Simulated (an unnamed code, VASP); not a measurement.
## One calculation of Si2Ag, two programs

The input INCAR:

```
SYSTEM = Si2Ag
ALGO = Normal
EDIFF = 1E-7
ENCUT = 520
GGA = PE
ISIF = 2
ISMEAR = -1
LASPH = .True.
LCHARG = .False.
LREAL = .False.
LWAVE = .False.
NBANDS = 16
NELM = 100
PREC = Accurate
SIGMA = 0.1
```

Contents of KPOINTS:

```
k-points
0
Gamma
  6 6 5
  0 0 0
```

File POSCAR:

```
Si2Ag
1.0
    3.5175980000      0.0000000000      0.0000000000
   -1.7587990000      3.0463340000      0.0000000000
    0.0000000000      0.0000000000      3.7990060000
Si Ag
2 1
Direct
    0.3333000000      0.6667000000      0.5000000000
    0.6666000000      0.3333000000      0.5000000000
    0.0000000000      0.0000000000      0.0000000000
```

Input for the unnamed code:

```yaml
crystal:
  lattice:
    - [3.517598, 0.0, 0.0]
    - [-1.758799, 3.046334, 0.0]
    - [0.0, 0.0, 3.799006]
  atoms:
    - { symbol: Si, position: [0.3333, 0.6667, 0.5] }
    - { symbol: Si, position: [0.6666, 0.3333, 0.5] }
    - { symbol: Ag, position: [0.0, 0.0, 0.0] }
  symmetry: { tolerance: 0.0003 }
kpoints:
  mp_grid: { grid: [6, 6, 5], shift: [0, 0, 0] }
magnetization:
  spin_polarized: false
scf:
  occupations: { method: fermi_dirac }
hamiltonian:
  pseudopotentials: { kind: paw }
  xc: pbe
basis:
  ecutwfc: 420
output:
  forces: true
  stress: true
  eigenvalues: true
```

The cell was built by a generator and needn't be a form met in nature.

Alike in both runs: task single point; functional PBE; k mesh 6 × 6 × 5; no spin polarisation.

|  | VASP | unnamed code |
| --- | --- | --- |
| version | VASP 6.6.1 | unnamed code |
| potentials or method | VASP PAW PBE potentials, release 64 (Si, Ag) | PAW plane waves |
| plane-wave cutoff (eV) | 520 | 420 |
| occupations | fermi-dirac, width 0.1 eV | fermi-dirac |
| valence electrons in the cell | 19 | 27 |

VASP gave:

```
gap on the k mesh at the Fermi level (eV) : none
rms of the force components (eV/Å)        : 0.003
```

**Question.** Which values does the unnamed code return?

**Answer.** gap on the k mesh at the Fermi level (eV): none; rms of the force components (eV/Å): 0.000.

Atom by atom the forces differ by 0.003 eV/Å (rms over components). A gap of «none» marks a metal or a gap that the smearing closes. The two sets of potentials don't hold the same shells in valence. The unnamed code warned: «structure_snapped_to_symmetry».

How long it took:

- unnamed code: 1.6 s of wall time on 1 thread of an Arm Neoverse V1, started by `dft run input.yaml --threads 1 --pin off --max-ram 2560MiB --backend cpu --events-out ev --progress --plain --runs-dir out`.

Each run was timed once on a shared host, so it is rough. A time includes anything else that the run computed. The unnamed code was a development build.
